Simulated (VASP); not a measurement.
## TaO2: single point with PBE+D3(BJ)

Slab: TaO2, a slab with vacuum.

```
Ta O
1.0
     2.96600    0.00000    0.00000
    -1.48300    2.56863    0.00000
     0.00000    0.00000   32.00000
Ta O
1 2
Direct
  0.00000 0.00000 0.50000
  0.33333 0.66667 0.53602
  0.33333 0.66667 0.46398
```

The cell was built by a generator and needn't be a form met in nature.

```json
{"Program": "VASP 6.6.1", "Task": "single point", "Functional": "PBE", "Dispersion": "D3(BJ)", "Potentials or basis": "VASP PAW PBE potentials, release 64 (Ta_pv, O)", "Cutoff": "520 eV", "k mesh": "18 × 18 × 1", "Occupations": "gaussian, width 0.1 eV", "Spin": "no spin polarisation", "Dipole correction": "yes", "Further INCAR settings": "ALGO = Fast; EDIFF = 1e-06; NBANDS = 18"}
```

```json
{
 "Largest force": "0.975 eV/Å",
 "Band gap on the k mesh": "none (metal or under the smearing width)",
 "Dispersion energy per atom": "-0.142 eV",
 "Work function of the upper face": "6.68 eV",
 "Work function of the lower face": "6.68 eV"
}
```

Forces in eV/Å, atoms in the order of the input:
```
Ta   0.000  0.000  0.000
O    0.000  0.000  0.975
O    0.000  0.000 -0.975
```

Levels at points of the mesh, in eV from the Fermi level:
```
           k point  band 7  band 8  band 9  band 10  band 11  band 12  band 13  band 14  band 15  band 16
(0.00, 0.00, 0.00)   -5.27   -5.27   -3.81    -3.81    -2.25     1.92     3.45     4.03     4.03     4.57
(0.50, 0.00, 0.00)   -5.20   -5.15   -4.99    -3.46    -2.13     0.22     4.32     5.11     5.34     7.02
```

Wall time 2.3 min on 1 thread of Intel(R) Xeon(R) Platinum 8559C (Emerald Rapids) (shared host), peak memory 0.46 GiB.

Caveat: an odd number of electrons without spin polarisation forces a metal; a magnetic or distorted state may lie lower. The run has no spin-orbit coupling, so splittings on Ta are missing.
